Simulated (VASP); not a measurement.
OSZICAR of a VASP run on NaBr (rock salt):

**OSZICAR**
```
       N       E                     dE             d eps       ncg     rms          rms(c)
DAV:   1     0.813477025323E+02    0.81348E+02   -0.64309E+03  1298   0.127E+03
DAV:   2     0.837826165285E+00   -0.80510E+02   -0.74824E+02  1445   0.248E+02
DAV:   3    -0.633263388192E+01   -0.71705E+01   -0.71237E+01  1568   0.732E+01
DAV:   4    -0.648082658455E+01   -0.14819E+00   -0.14807E+00  1454   0.115E+01
DAV:   5    -0.648299310394E+01   -0.21665E-02   -0.21664E-02  1506   0.140E+00    0.155E+00
DAV:   6    -0.637848326293E+01    0.10451E+00   -0.16517E-01  1490   0.333E+00    0.907E-01
DAV:   7    -0.636638545095E+01    0.12098E-01   -0.71339E-02  1700   0.200E+00    0.498E-01
DAV:   8    -0.636848486432E+01   -0.20994E-02   -0.47160E-03  1409   0.777E-01    0.106E-01
DAV:   9    -0.636844320719E+01    0.41657E-04   -0.10494E-04  1529   0.115E-01    0.490E-02
DAV:  10    -0.636846923694E+01   -0.26030E-04   -0.54223E-05  1424   0.745E-02    0.658E-03
DAV:  11    -0.636846858484E+01    0.65210E-06   -0.43306E-06  1469   0.242E-02    0.104E-03
DAV:  12    -0.636846865559E+01   -0.70755E-07   -0.16477E-07  1484   0.421E-03
   1 F= -.63684687E+01 E0= -.63684687E+01  d E =-.413814E-12
```

**Question.** Which electronic solver shows in the log?

**Answer.** It is blocked Davidson (ALGO = Normal, or the opening steps of other solvers). The INCAR had ALGO = Normal.

**Question.** Can the final energy be trusted as converged?

**Answer.** Self-consistency was reached. It stopped with EDIFF = 1E-7, NELM = 100 (PBEsol GGA, plane waves, VASP's PBE PAW potentials (set 64)).

The compound is NaBr in the rock salt structure. This cell was strained or had an atom moved on purpose.
